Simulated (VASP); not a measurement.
Output of a VASP run:

OUTCAR:
```
 ion  position               nearest neighbor table
   1  0.000  0.000  0.000-   2 3.00   3 3.00   3 3.00   2 3.00   3 3.00   2 3.00
   2  0.333  0.667  0.250-   1 3.00   1 3.00   1 3.00
   3  0.667  0.333  0.750-   1 3.00   1 3.00   1 3.00
  LATTYP: Found a hexagonal cell.
 ALAT       =     4.2636040492
 C/A-ratio  =     1.6166676732
 Subroutine PRICEL returns:
 Original cell was already a primitive cell.
 Subroutine GETGRP returns: Found 12 space group operations
The static configuration has the point symmetry D_3d.
The dynamic configuration has the point symmetry D_3d.
 Subroutine INISYM returns: Found 12 space group operations
 Subroutine IBZKPT returns following result:
 Found     17 irreducible k-points:

 Following reciprocal coordinates:
            Coordinates               Weight
  0.000000  0.000000  0.000000      1.000000
  0.166667 -0.000000  0.000000      6.000000
  0.333333  0.000000  0.000000      6.000000
  0.500000  0.000000  0.000000      3.000000
  0.166667  0.166667  0.000000      6.000000
  0.333333  0.166667  0.000000     12.000000
  0.333333  0.333333  0.000000      2.000000
  0.000000  0.000000  0.333333      2.000000
  0.166667 -0.000000  0.333333      6.000000
  0.000000  0.166667  0.333333      6.000000
  0.333333  0.000000  0.333333      6.000000
  0.000000  0.333333  0.333333      6.000000
  0.500000  0.000000  0.333333      6.000000
  0.166667  0.166667  0.333333     12.000000
  0.333333  0.166667  0.333333     12.000000
 -0.166667  0.500000  0.333333     12.000000
  0.333333  0.333333  0.333333      4.000000
   k-points           NKPTS =     17   k-points in BZ     NKDIM =     17   number of bands    NBANDS=     17
   number of dos      NEDOS =    301   number of ions     NIONS =      3
   total plane-waves  NPLWV =  45000
   dimension x,y,z NGX =    30 NGY =   30 NGZ =   50
   dimension x,y,z NGXF=    60 NGYF=   60 NGZF=  100
   ions per type =               1   2
   PREC   = accura    normal or accurate (medium, high low for compatibility)
   ISTART =      0    job   : 0-new  1-cont  2-samecut
   ICHARG =      2    charge: 1-file 2-atom 10-const
   ISPIN  =      1    spin polarized calculation?
   LNONCOLLINEAR =      F non collinear calculations
   LSORBIT =      F    spin-orbit coupling
   INIWAV =      1    electr: 0-lowe 1-rand  2-diag
   ENCUT  =  480.0 eV  35.28 Ry    5.94 a.u.   7.62  7.62 12.31*2*pi/ulx,y,z
   NELM   =    100;   NELMIN=  2; NELMDL= -5     # of ELM steps
   EDIFF  = 0.1E-05   stopping-criterion for ELM
   LREAL  =      F    real-space projection
   NLSPLINE    = F    spline interpolate recip. space projectors
   LMAXMIX     =    4 max onsite mixed and CHGCAR
   VOSKOWN=      0    Vosko Wilk Nusair interpolation
   EDIFFG = -.2E-01   stopping-criterion for IOM
   NSW    =     60    number of steps for IOM
   NBLOCK =      1;   KBLOCK =     60    inner block; outer block
   IBRION =      2    ionic relax: 0-MD 1-quasi-New 2-CG
   NFREE  =      1    steps in history (QN), initial steepest desc. (CG)
   ISIF   =      3    stress and relaxation
   ISYM   =      2    0-nonsym 1-usesym 2-fastsym
   TEIN   =    0.0    initial temperature
   TEBEG  =    0.0;   TEEND  =   0.0 temperature during run
   SMASS  =  -3.00    Nose mass-parameter (am)
   PSTRESS=    0.0 pullay stress
   NELECT =      26.0000    total number of electrons
   EFERMI =   0.00;   METHOD = LEGACY
   ISMEAR =     0;   SIGMA  =   0.05  broadening in eV -4-tet -1-fermi 0-gaus
   IALGO  =     38    algorithm
   LDIAG  =      T    sub-space diagonalisation (order eigenvalues)
   IMIX   =      4    mixing-type and parameters
     AMIX     =   0.40;   BMIX     =  1.00
     AMIX_MAG =   1.60;   BMIX_MAG =  1.00
     AMIN     =   0.10
   GGA     = PE    functional components
   VOSKOWN =     0    Vosko Wilk Nusair interpolation
   LHFCALC =     F    Hartree Fock is set to
   LHFONE  =     F    Hartree Fock one center treatment
   AEXX    =    0.0000 exact exchange contribution
...
```

**OSZICAR**
```
...
DAV:   5    -0.549259582355E+01    0.60654E-06   -0.12090E-05   621   0.356E-02    0.107E-02
DAV:   6    -0.549259608623E+01   -0.26268E-06   -0.13299E-06   336   0.132E-02
   3 F= -.64839421E+01 E0= -.64839421E+01  d E =-.521813E-03
       N       E                     dE             d eps       ncg     rms          rms(c)
DAV:   1    -0.549184893939E+01    0.74688E-03   -0.40723E-02   580   0.143E+00    0.163E-01
DAV:   2    -0.549157969324E+01    0.26925E-03   -0.19541E-03   678   0.413E-01    0.515E-02
DAV:   3    -0.549151674108E+01    0.62952E-04   -0.13168E-04   710   0.954E-02    0.353E-02
DAV:   4    -0.549150486321E+01    0.11878E-04   -0.18702E-05   641   0.301E-02    0.144E-02
DAV:   5    -0.549150473596E+01    0.12724E-06   -0.33878E-06   577   0.151E-02
   4 F= -.64843333E+01 E0= -.64843333E+01  d E =-.391244E-03
       N       E                     dE             d eps       ncg     rms          rms(c)
DAV:   1    -0.549026127989E+01    0.12436E-02   -0.10444E-01   580   0.229E+00    0.262E-01
DAV:   2    -0.548957159188E+01    0.68969E-03   -0.50113E-03   671   0.662E-01    0.819E-02
DAV:   3    -0.548940983053E+01    0.16176E-03   -0.33994E-04   717   0.153E-01    0.561E-02
DAV:   4    -0.548937814851E+01    0.31682E-04   -0.47365E-05   637   0.480E-02    0.230E-02
DAV:   5    -0.548937698933E+01    0.11592E-05   -0.86717E-06   713   0.241E-02    0.101E-02
DAV:   6    -0.548937733010E+01   -0.34077E-06   -0.98192E-07   300   0.958E-03
   5 F= -.64845814E+01 E0= -.64845814E+01  d E =-.639317E-03
       N       E                     dE             d eps       ncg     rms          rms(c)
DAV:   1    -0.549025291559E+01   -0.87593E-03   -0.25792E-02   578   0.113E+00    0.114E-01
DAV:   2    -0.549006927003E+01    0.18365E-03   -0.63150E-04   607   0.204E-01    0.581E-02
DAV:   3    -0.548998580226E+01    0.83468E-04   -0.89658E-05   646   0.738E-02    0.304E-02
DAV:   4    -0.548996891662E+01    0.16886E-04   -0.30120E-05   647   0.438E-02    0.823E-03
DAV:   5    -0.548996877952E+01    0.13710E-06   -0.27230E-06   533   0.141E-02
   6 F= -.64847315E+01 E0= -.64847315E+01  d E =-.150086E-03
       N       E                     dE             d eps       ncg     rms          rms(c)
DAV:   1    -0.549196167571E+01   -0.19928E-02   -0.95412E-02   578   0.217E+00    0.219E-01
DAV:   2    -0.549128483417E+01    0.67684E-03   -0.23316E-03   608   0.391E-01    0.111E-01
DAV:   3    -0.549097827641E+01    0.30656E-03   -0.33234E-04   646   0.142E-01    0.580E-02
DAV:   4    -0.549091901151E+01    0.59265E-04   -0.11086E-04   648   0.838E-02    0.160E-02
DAV:   5    -0.549091904736E+01   -0.35846E-07   -0.10135E-05   653   0.269E-02    0.946E-03
DAV:   6    -0.549091933495E+01   -0.28759E-06   -0.42880E-07   318   0.493E-03
   7 F= -.64848440E+01 E0= -.64848440E+01  d E =-.262674E-03
       N       E                     dE             d eps       ncg     rms          rms(c)
DAV:   1    -0.549010190516E+01    0.81714E-03   -0.19473E-02   582   0.118E+00    0.162E-01
DAV:   2    -0.548968268493E+01    0.41922E-03   -0.11147E-03   588   0.402E-01    0.606E-02
DAV:   3    -0.548960332834E+01    0.79357E-04   -0.14195E-04   672   0.970E-02    0.463E-02
DAV:   4    -0.548958593844E+01    0.17390E-04   -0.38341E-05   611   0.432E-02    0.116E-02
DAV:   5    -0.548958592620E+01    0.12243E-07   -0.30721E-06   553   0.175E-02
   8 F= -.64849260E+01 E0= -.64849260E+01  d E =-.819829E-04
```

**OUTCAR**
```
------------------------ aborting loop because EDIFF is reached ----------------------------------------
 Edisp (eV)   -0.99534
  FORCE on cell =-STRESS in cart. coord.  units (eV):
  Direction    XX          YY          ZZ          XY          YZ          ZX
  --------------------------------------------------------------------------------------
  Total      -0.03433    -0.03433    -0.04447     0.00000     0.00000    -0.00000
  in kB      -0.51304    -0.51304    -0.66451     0.00000     0.00000    -0.00000
  external pressure =       -0.56 kB  Pullay stress =        0.00 kB
  volume of cell :      107.22
      direct lattice vectors                 reciprocal lattice vectors
     4.250455832 -0.000000000  0.000000000     0.235268884  0.135832543  0.000000000
    -2.125227916  3.681003018  0.000000000     0.000000000  0.271665086  0.000000000
     0.000000000 -0.000000000  6.852711942    -0.000000000 -0.000000000  0.145927628
  FREE ENERGIE OF THE ION-ELECTRON SYSTEM (eV)
  ---------------------------------------------------
  free  energy   TOTEN  =        -6.4849260253 eV

  energy  without entropy=       -6.4849260252  energy(sigma->0) =       -6.48492603

 reached required accuracy - stopping structural energy minimisation
```
(Selected blocks of OUTCAR.)

**POSCAR**
```
CdI2
1
    4.2636040492    -0.0000000000    -0.0000000000
   -2.1318020246     3.6923897110     0.0000000000
   -0.0000000000     0.0000000000     6.8928308376
Cd I
1 2
Direct
  0.0000000000   0.0000000000   0.0000000000
  0.3333330000   0.6666670000   0.2498779040
  0.6666670000   0.3333330000   0.7501220960
```

Write an INCAR and KPOINTS that could have produced this output.

This is not unique; one that fits is the input of the run itself, PBE GGA with D3 dispersion (Becke-Johnson damping), plane waves, VASP's PBE PAW potentials (set 64).

**INCAR**
```
SYSTEM = CdI2
PREC = Accurate; ENCUT = 480; LREAL = .False.
LASPH = .True.
EDIFF = 1E-6; NELM = 100; ALGO = Normal
LMAXMIX = 4
ISMEAR = 0; SIGMA = 0.05
GGA = PE; IVDW = 12
IBRION = 2; NSW = 60; ISIF = 3
EDIFFG = -0.02
LWAVE = .False.; LCHARG = .False.
```

KPOINTS:
```
Automatic mesh
0
Gamma
6 6 3
0 0 0
```

POTCAR, in this order: Cd I (PBE.64 set). Program: vasp_std.

The compound is CdI2 in the 1T layered structure. This run relaxes it. Symmetry was kept, so distortions that lower it aren't found. The start is the result of an earlier pass.
